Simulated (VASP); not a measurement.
# GdPd3: structure and properties in VASP, part 2 of 14

Wanted: the relaxed cell of GdPd3 and its properties. The start is a cell from a database of measured crystal structures.

VASP 6.6.1, plane waves and PAW; the level of theory is named at each step.

Still holding for the runs below: The k-mesh is coarse for a metal.

So far. Step 2 (Magnetic order: ferromagnetic): The run ends ferromagnetic with a largest moment of 6.91 μB, and the mesh shows no gap.

The database entry behind the starting cell differs from later determinations by our own check (about 0.3 % short), so it need not match the best structure at ambient conditions.

**3. Magnetic order: antiferromagnetic, q = (0, 0, 1/2)**

This step: LDA, DFT+U (Gd f 5 eV), spin-polarised from an antiferromagnetic start; plane waves and PAW (Gd, Pd) (VASP 6.6.1).

System of this step: GdPd3. The structure is cubic, space group Pm-3m (No. 221). Conventional cell: a = 4.080 Å, b = 4.080 Å, c = 4.080 Å, α = 90.00°, β = 90.00°, γ = 90.00°. Nearest to Gd lie 12 Pd at 2.88 Å. Pd has 8 Pd at 2.88 Å and 4 Gd at 2.88 Å nearest. Pd has 8 Pd at 2.88 Å and 4 Gd at 2.88 Å nearest. Farther neighbours are not listed.

Next, a pattern with opposite moments, which needs a doubled cell; q is given in the reciprocal vectors of the primitive cell.

Contents of INCAR:

```
SYSTEM = GdPd3
PREC = Accurate
ENCUT = 450
EDIFF = 1E-06
NELM = 150
ISMEAR = 1
SIGMA = 0.2
LREAL = .FALSE.
ALGO = Normal
GGA = CA
NBANDS = 63
ISPIN = 2
MAGMOM = 7 -7 0 0 0 0 0 0
LDAU = .TRUE.
LDAUTYPE = 2
LDAUL = 3 -1
LDAUU = 5 0
LDAUJ = 0 0
LDAUPRINT = 1
LASPH = .TRUE.
LMAXMIX = 6
AMIX = 0.2
BMIX = 1E-04
AMIX_MAG = 0.8
BMIX_MAG = 1E-04
LORBIT = 11
LWAVE = .FALSE.
LCHARG = .FALSE.
KPAR = 8
ISIF = 2
```

Contents of POSCAR:

```
GdPd3
1.0
    4.0800000000      0.0000000000      0.0000000000
    0.0000000000      4.0800000000      0.0000000000
    0.0000000000      0.0000000000      8.1600000000
Gd Pd
2 6
Direct
    0.0000000000      0.0000000000      0.0000000000
    0.0000000000      0.0000000000      0.5000000000
    0.0000000000      0.5000000000      0.2500000000
    0.0000000000      0.5000000000      0.7500000000
    0.5000000000      0.0000000000      0.2500000000
    0.5000000000      0.0000000000      0.7500000000
    0.5000000000      0.5000000000      0.0000000000
    0.5000000000      0.5000000000      0.5000000000
```

Contents of KPOINTS:

```
Automatic mesh
0
Gamma
6 6 3
0 0 0
```

PAW data sets: Gd and Pd (PBE family, release 64).

Command:

```sh
$ mpirun -np 8 vasp_std
```

Log:

```text
[banner, memory and clock lines left out]
running    8 mpi-ranks, on    1 nodes
 distrk:  each k-point on    1 cores,    8 groups
 distr:  one band on    1 cores,    1 groups

 POSCAR found type information on POSCAR GdPd
 POSCAR found :  2 types and       8 ions
 [... a notice as in an earlier step ...]

 [... a notice as in an earlier step ...]

 LDA part: xc-table for (Slater(with rela. corr.)+CA(PZ))
 , standard interpolation
 POSCAR, INCAR and KPOINTS ok, starting setup
 FFT: planning ... GRIDC
 FFT: planning ... GRID_SOFT
 FFT: planning ... GRID
 WAVECAR not read
 entering main loop
       N       E                     dE             d eps       ncg     rms          rms(c)
DAV:   1     0.759000334687E+03    0.75900E+03   -0.34082E+04  8371   0.667E+03
DAV:   2     0.895224311420E+02   -0.66948E+03   -0.60969E+03  9227   0.948E+02
DAV:   3    -0.442860912337E+02   -0.13381E+03   -0.12277E+03  8050   0.234E+02
DAV:   4    -0.597215374071E+02   -0.15435E+02   -0.15173E+02  9910   0.708E+01
DAV:   5    -0.618640633831E+02   -0.21425E+01   -0.21355E+01  9737   0.215E+01    0.760E+01
DAV:   6    -0.679999346756E+02   -0.61359E+01   -0.11519E+01  8144   0.208E+02    0.651E+01
DAV:   7    -0.685316093638E+02   -0.53167E+00   -0.48297E+00  9480   0.562E+01    0.529E+01
DAV:   8    -0.684670765144E+02    0.64533E-01   -0.16386E+00  9224   0.465E+01    0.380E+01
DAV:   9    -0.684905161428E+02   -0.23440E-01   -0.11786E+00  8730   0.574E+00    0.237E+01
DAV:  10    -0.685212225509E+02   -0.30706E-01   -0.24959E-01  9644   0.608E+00    0.122E+01
DAV:  11    -0.684937778467E+02    0.27445E-01   -0.16133E-01  7774   0.342E+00    0.118E+01
DAV:  12    -0.684915716026E+02    0.22062E-02   -0.24402E-02  9488   0.765E-01    0.902E+00
DAV:  13    -0.684918847376E+02   -0.31313E-03   -0.21576E-03  7701   0.199E-01    0.934E+00
DAV:  14    -0.684925350829E+02   -0.65035E-03   -0.57603E-04  9560   0.191E-01    0.875E+00
DAV:  15    -0.684880671329E+02    0.44680E-02   -0.12507E-02  8456   0.313E+00    0.561E+00
DAV:  16    -0.684879844031E+02    0.82730E-04   -0.62392E-03  7934   0.352E-01    0.363E+00
DAV:  17    -0.684880404981E+02   -0.56095E-04   -0.66029E-04  8853   0.168E-01    0.338E+00
DAV:  18    -0.684880230850E+02    0.17413E-04   -0.12805E-04  9021   0.277E-01    0.229E+00
DAV:  19    -0.684880483510E+02   -0.25266E-04   -0.62588E-05  9806   0.494E-02    0.172E+00
DAV:  20    -0.684880213306E+02    0.27020E-04   -0.53441E-05  8761   0.112E-01    0.564E-01
DAV:  21    -0.684879906355E+02    0.30695E-04   -0.30486E-05  7621   0.164E-01    0.585E-01
DAV:  22    -0.684879807210E+02    0.99145E-05   -0.45174E-05  9367   0.110E-01    0.498E-01
DAV:  23    -0.684879796964E+02    0.10246E-05   -0.23573E-05  9060   0.214E-02    0.271E-01
DAV:  24    -0.684879795016E+02    0.19487E-06   -0.55534E-07  4163   0.207E-02
   1 F= -.68487980E+02 E0= -.68482963E+02  d E =-.150500E-01  mag=    -0.0000
```

The job ended after 1.9 min (8 MPI ranks of Intel Xeon Platinum 8259CL at 2.50GHz (Skylake/Cascade Lake), shared host; peak memory 3 GiB).

OUTCAR, selected parts (step 3):

```text
  LATTYP: Found a simple tetragonal cell.
 ALAT       =     4.0800000000
 C/A-ratio  =     2.0000000000

 Subroutine GETGRP returns: Found 16 space group operations
 (whereof 16 operations were pure point group operations)

The static configuration has the point symmetry D_4h.

 Found     20 irreducible k-points:

   k-points           NKPTS =     20   k-points in BZ     NKDIM =     20   number of bands    NBANDS=     63

   dimension x,y,z NGX =    28 NGY =   28 NGZ =   56
   dimension x,y,z NGXF=    56 NGYF=   56 NGZF=  112

   ENCUT  =  450.0 eV  33.07 Ry    5.75 a.u.   7.06  7.06 14.11*2*pi/ulx,y,z

   NELECT =      96.0000    total number of electrons

atom =   1  type =  1  l = 3

 onsite density matrix

spin component  1

  0.9908  0.0000  0.0000  0.0000  0.0000  0.0000 -0.0000
  0.0000  0.9919 -0.0000  0.0000  0.0000 -0.0000  0.0000
  0.0000 -0.0000  0.9908  0.0000  0.0000 -0.0000 -0.0000
  0.0000  0.0000  0.0000  0.9908 -0.0000 -0.0000  0.0000
  0.0000  0.0000  0.0000 -0.0000  0.9908  0.0000 -0.0000
  0.0000 -0.0000 -0.0000 -0.0000  0.0000  0.9908 -0.0000
 -0.0000  0.0000 -0.0000  0.0000 -0.0000 -0.0000  0.9908

spin component  2

  0.0076 -0.0000 -0.0020 -0.0000 -0.0000 -0.0000  0.0000
 -0.0000  0.0079  0.0000 -0.0000  0.0000 -0.0000 -0.0000
 -0.0020  0.0000  0.0086  0.0000 -0.0000  0.0000  0.0000
 -0.0000 -0.0000  0.0000  0.0060 -0.0000 -0.0000  0.0000
 -0.0000  0.0000 -0.0000 -0.0000  0.0086  0.0000  0.0020
 -0.0000 -0.0000  0.0000 -0.0000  0.0000  0.0102  0.0000
  0.0000 -0.0000  0.0000  0.0000  0.0020  0.0000  0.0076

 occupancies and eigenvectors

  o =  0.0060  v =  0.0000  0.0000  0.0000  0.0000  0.0000  0.0000  0.0000 -0.7912  0.0000 -0.6115 -0.0000 -0.0002 -0.0000  0.0003      0.0000  0.0000  0.0000  0.0000  0.0000  0.0000  0.0000  0.0000  0.0000  0.0000  0.0000  0.0000  0.0000  0.0000
  o =  0.0060  v =  0.0000  0.0000  0.0000  0.0000  0.0000  0.0000  0.0000 -0.0003 -0.0000 -0.0002 -0.0000  0.6115 -0.0000 -0.7912      0.0000  0.0000  0.0000  0.0000  0.0000  0.0000  0.0000  0.0000  0.0000  0.0000  0.0000  0.0000  0.0000  0.0000
  o =  0.0060  v =  0.0000  0.0000  0.0000  0.0000  0.0000  0.0000  0.0000 -0.0000 -0.0000 -0.0000  1.0000  0.0000  0.0000 -0.0000      0.0000  0.0000  0.0000  0.0000  0.0000  0.0000  0.0000  0.0000  0.0000  0.0000  0.0000  0.0000  0.0000  0.0000
  o =  0.0079  v =  0.0000  0.0000  0.0000  0.0000  0.0000  0.0000  0.0000 -0.0000 -1.0000  0.0000 -0.0000  0.0000 -0.0000  0.0000      0.0000  0.0000  0.0000  0.0000  0.0000  0.0000  0.0000  0.0000  0.0000  0.0000  0.0000  0.0000  0.0000  0.0000
  o =  0.0102  v =  0.0000  0.0000  0.0000  0.0000  0.0000  0.0000  0.0000  0.0000  0.0000 -0.0000 -0.0000  0.0000  1.0000  0.0000      0.0000  0.0000  0.0000  0.0000  0.0000  0.0000  0.0000  0.0000  0.0000  0.0000  0.0000  0.0000  0.0000  0.0000
  o =  0.0102  v =  0.0000  0.0000  0.0000  0.0000  0.0000  0.0000  0.0000  0.6115 -0.0000 -0.7912 -0.0000 -0.0000 -0.0000 -0.0000      0.0000  0.0000  0.0000  0.0000  0.0000  0.0000  0.0000  0.0000  0.0000  0.0000  0.0000  0.0000  0.0000  0.0000
  o =  0.0102  v =  0.0000  0.0000  0.0000  0.0000  0.0000  0.0000  0.0000  0.0000  0.0000 -0.0000  0.0000  0.7912 -0.0000  0.6115      0.0000  0.0000  0.0000  0.0000  0.0000  0.0000  0.0000  0.0000  0.0000  0.0000  0.0000  0.0000  0.0000  0.0000
  o =  0.9908  v =  0.0000 -0.0000  0.0000 -1.0000  0.0000 -0.0000  0.0000  0.0000  0.0000  0.0000  0.0000  0.0000  0.0000  0.0000      0.0000  0.0000  0.0000  0.0000  0.0000  0.0000  0.0000  0.0000  0.0000  0.0000  0.0000  0.0000  0.0000  0.0000
  o =  0.9908  v = -0.0004 -0.0000  0.0003  0.0000  0.5495 -0.0000  0.8355  0.0000  0.0000  0.0000  0.0000  0.0000  0.0000  0.0000      0.0000  0.0000  0.0000  0.0000  0.0000  0.0000  0.0000  0.0000  0.0000  0.0000  0.0000  0.0000  0.0000  0.0000
  o =  0.9908  v = -0.8355  0.0000  0.5495 -0.0000 -0.0003  0.0000 -0.0004  0.0000  0.0000  0.0000  0.0000  0.0000  0.0000  0.0000      0.0000  0.0000  0.0000  0.0000  0.0000  0.0000  0.0000  0.0000  0.0000  0.0000  0.0000  0.0000  0.0000  0.0000
  o =  0.9908  v = -0.0005 -0.0000 -0.0007 -0.0000  0.8355 -0.0000 -0.5495  0.0000  0.0000  0.0000  0.0000  0.0000  0.0000  0.0000      0.0000  0.0000  0.0000  0.0000  0.0000  0.0000  0.0000  0.0000  0.0000  0.0000  0.0000  0.0000  0.0000  0.0000
  o =  0.9908  v = -0.5495 -0.0000 -0.8355  0.0000 -0.0007 -0.0000  0.0005  0.0000  0.0000  0.0000  0.0000  0.0000  0.0000  0.0000      0.0000  0.0000  0.0000  0.0000  0.0000  0.0000  0.0000  0.0000  0.0000  0.0000  0.0000  0.0000  0.0000  0.0000
  o =  0.9908  v =  0.0000 -0.0000  0.0000  0.0000 -0.0000 -1.0000  0.0000  0.0000  0.0000  0.0000  0.0000  0.0000  0.0000  0.0000      0.0000  0.0000  0.0000  0.0000  0.0000  0.0000  0.0000  0.0000  0.0000  0.0000  0.0000  0.0000  0.0000  0.0000
  o =  0.9919  v = -0.0000 -1.0000  0.0000  0.0000 -0.0000  0.0000 -0.0000  0.0000  0.0000  0.0000  0.0000  0.0000  0.0000  0.0000      0.0000  0.0000  0.0000  0.0000  0.0000  0.0000  0.0000  0.0000  0.0000  0.0000  0.0000  0.0000  0.0000  0.0000

atom =   2  type =  1  l = 3

 onsite density matrix

spin component  1

  0.0076 -0.0000 -0.0020 -0.0000 -0.0000  0.0000 -0.0000
 -0.0000  0.0079  0.0000 -0.0000  0.0000 -0.0000 -0.0000
 -0.0020  0.0000  0.0086 -0.0000 -0.0000 -0.0000  0.0000
 -0.0000 -0.0000 -0.0000  0.0060 -0.0000 -0.0000  0.0000
[...]
o =  0.9908  v =  0.0000  0.0000  0.0000  0.0000  0.0000  0.0000  0.0000  0.8355  0.0000 -0.5495  0.0000 -0.0006 -0.0000 -0.0009      0.0000  0.0000  0.0000  0.0000  0.0000  0.0000  0.0000  0.0000  0.0000  0.0000  0.0000  0.0000  0.0000  0.0000
  o =  0.9908  v =  0.0000  0.0000  0.0000  0.0000  0.0000  0.0000  0.0000 -0.0009 -0.0000  0.0006  0.0000 -0.5495 -0.0000 -0.8355      0.0000  0.0000  0.0000  0.0000  0.0000  0.0000  0.0000  0.0000  0.0000  0.0000  0.0000  0.0000  0.0000  0.0000
  o =  0.9908  v =  0.0000  0.0000  0.0000  0.0000  0.0000  0.0000  0.0000  0.5495 -0.0000  0.8355 -0.0000 -0.0003 -0.0000  0.0002      0.0000  0.0000  0.0000  0.0000  0.0000  0.0000  0.0000  0.0000  0.0000  0.0000  0.0000  0.0000  0.0000  0.0000
  o =  0.9908  v =  0.0000  0.0000  0.0000  0.0000  0.0000  0.0000  0.0000 -0.0002  0.0000 -0.0003 -0.0000 -0.8355 -0.0000  0.5495      0.0000  0.0000  0.0000  0.0000  0.0000  0.0000  0.0000  0.0000  0.0000  0.0000  0.0000  0.0000  0.0000  0.0000
  o =  0.9908  v =  0.0000  0.0000  0.0000  0.0000  0.0000  0.0000  0.0000 -0.0000  0.0000 -0.0000 -0.0000 -0.0000  1.0000  0.0000      0.0000  0.0000  0.0000  0.0000  0.0000  0.0000  0.0000  0.0000  0.0000  0.0000  0.0000  0.0000  0.0000  0.0000
  o =  0.9919  v =  0.0000  0.0000  0.0000  0.0000  0.0000  0.0000  0.0000  0.0000  1.0000  0.0000 -0.0000  0.0000 -0.0000 -0.0000      0.0000  0.0000  0.0000  0.0000  0.0000  0.0000  0.0000  0.0000  0.0000  0.0000  0.0000  0.0000  0.0000  0.0000

 E-fermi :   7.4486

 spin component 1
 k-point     1 :       0.0000    0.0000    0.0000
  band No.  band energies     occupation
    ...
     44       6.9867      1.00260
     45       7.4446      0.51686
     46       7.4450      0.51541
     47       7.4450      0.51541
     48       7.4466      0.50852
     49       9.7691     -0.00000
     50       9.7691     -0.00000
     51      10.4274     -0.00000
     52      10.7090     -0.00000
     53      10.7115     -0.00000
    ...

 k-point     2 :       0.1667    0.0000    0.0000
  band No.  band energies     occupation
    ...
     44       6.8101      1.00003
     45       6.9354      1.00086
     46       6.9362      1.00087
     47       7.0799      1.01281
     48       7.4454      0.51340
     49       9.3438     -0.00000
     50       9.7672     -0.00000
     51      10.0569     -0.00000
     52      10.2736     -0.00000
     53      10.6884     -0.00000
    ...

 k-point     3 :       0.3333    0.0000    0.0000
  band No.  band energies     occupation
    ...
     45       6.4551      1.00000
     46       6.6008      1.00000
     47       6.8049      1.00003
     48       7.3104      0.95678
     49       7.4464      0.50921
     50       9.7070     -0.00000
     51       9.8546     -0.00000
     52      10.1483     -0.00000
     53      10.1778     -0.00000
     54      10.4807     -0.00000
    ...

 k-point     4 :       0.5000    0.0000    0.0000
  band No.  band energies     occupation
    ...
     45       6.0246      1.00000
     46       6.1536      1.00000
     47       6.6181      1.00000
     48       6.6637      1.00000
     49       7.4469      0.50707
     50       9.6789     -0.00000
     51       9.6790     -0.00000
     52       9.7147     -0.00000
     53       9.7799     -0.00000
     54      10.4633     -0.00000
    ...

  Total       -3.4787898     -3.4787898     -3.4878495      0.0000000      0.0000000      0.0000000
  in kB      -41.0325295    -41.0325295    -41.1393885      0.0000000      0.0000000      0.0000000
  external PRESSURE =     -41.0681491 kB  Pullay stress =       0.0000000 kB

  energy-cutoff  :      450.00
  volume of cell :      135.83
      direct lattice vectors                 reciprocal lattice vectors
     4.080000000  0.000000000  0.000000000     0.245098039  0.000000000  0.000000000
     0.000000000  4.080000000  0.000000000     0.000000000  0.245098039  0.000000000
     0.000000000  0.000000000  8.160000000     0.000000000  0.000000000  0.122549020

 POSITION                                       TOTAL-FORCE (eV/Angst)
 -----------------------------------------------------------------------------------
      0.00000      0.00000      0.00000         0.000000      0.000000     -0.000000
      0.00000      0.00000      4.08000         0.000000      0.000000     -0.000000
      0.00000      2.04000      2.04000        -0.000000      0.000000      0.000000
      0.00000      2.04000      6.12000        -0.000000      0.000000     -0.000000
      2.04000      0.00000      2.04000         0.000000     -0.000000      0.000000
      2.04000      0.00000      6.12000         0.000000     -0.000000     -0.000000
      2.04000      2.04000      0.00000        -0.000000     -0.000000     -0.000000
      2.04000      2.04000      4.08000        -0.000000     -0.000000     -0.000000
 -----------------------------------------------------------------------------------
    total drift:                               -0.000000      0.000000      0.000000

  FREE ENERGIE OF THE ION-ELECTRON SYSTEM (eV)
  ---------------------------------------------------
  free  energy   TOTEN  =       -68.4879795016 eV

  energy  without entropy=      -68.4729295373  energy(sigma->0) =      -68.48296285

 total charge
# of ion       s       p       d       f       tot
--------------------------------------------------
    1        2.066   5.582   0.621   6.985  15.255
    2        2.066   5.582   0.621   6.985  15.255
    3        0.493   0.394   8.593   0.000   9.480
    4        0.493   0.394   8.593   0.000   9.480
    5        0.493   0.394   8.593   0.000   9.480
    6        0.493   0.394   8.593   0.000   9.480
    7        0.493   0.394   8.593   0.000   9.480
    8        0.493   0.394   8.593   0.000   9.480
--------------------------------------------------
tot          7.089  13.528  52.802  13.971  87.389

 magnetization (x)
# of ion       s       p       d       f       tot
--------------------------------------------------
    1        0.004  -0.054   0.067   6.875   6.892
    2       -0.004   0.054  -0.067  -6.875  -6.892
    3        0.000   0.000   0.000   0.000   0.000
    4        0.000   0.000   0.000   0.000   0.000
    5        0.000   0.000   0.000   0.000   0.000
    6        0.000   0.000   0.000   0.000   0.000
    7        0.001   0.008  -0.013   0.000  -0.005
    8       -0.001  -0.008   0.013   0.000   0.005
--------------------------------------------------
tot          0.000   0.000   0.000   0.000   0.000

[... 6 further parts left out ...]
```

At this level the cell is under a tension of 4.1 GPa, so at these settings it is away from equilibrium.

This step gave:

```yaml
scf_cycles: 24
electrons: 96
bands: 63
symmetry_operations: 16
free_energy_toten: -68.4880 eV
energy_at_zero_smearing: -68.4830 eV
fermi_energy: 7.449 eV
pressure: -4.107 GPa
```

Spin moment in the PAW sphere by atom:

```csv
atom,spin moment in the PAW sphere (μB)
Gd1,6.89
Gd2,-6.89
Pd3,0.00
Pd4,0.00
Pd5,0.00
Pd6,0.00
Pd7,-0.01
Pd8,0.01
```

The energy lies +1.9 meV an atom from the first pattern. The run ends antiferromagnetic with a largest moment of 6.89 μB, and the mesh shows no gap.

[end of part 2 of 14]

[Lines on the potential files, build, host, timing and source positions are cut from VASP's logs without a mark.]

[Logs are printed without paths, hosts, clocks, repeated set-up lines and the standing remarks that a program may print on its own settings, such as how far it seeks lower states.]

[Hosts, paths, dates, database ids (printed as entryN), source tags and the programs' standing remarks are cut or masked in the printed files.]

[A measured line is paired with the nearest computed mode of its activity, which favours agreement.]

[In band tables of VASP the shares of atoms and orbitals are scaled to a sum of 1 inside the atoms' spheres.]
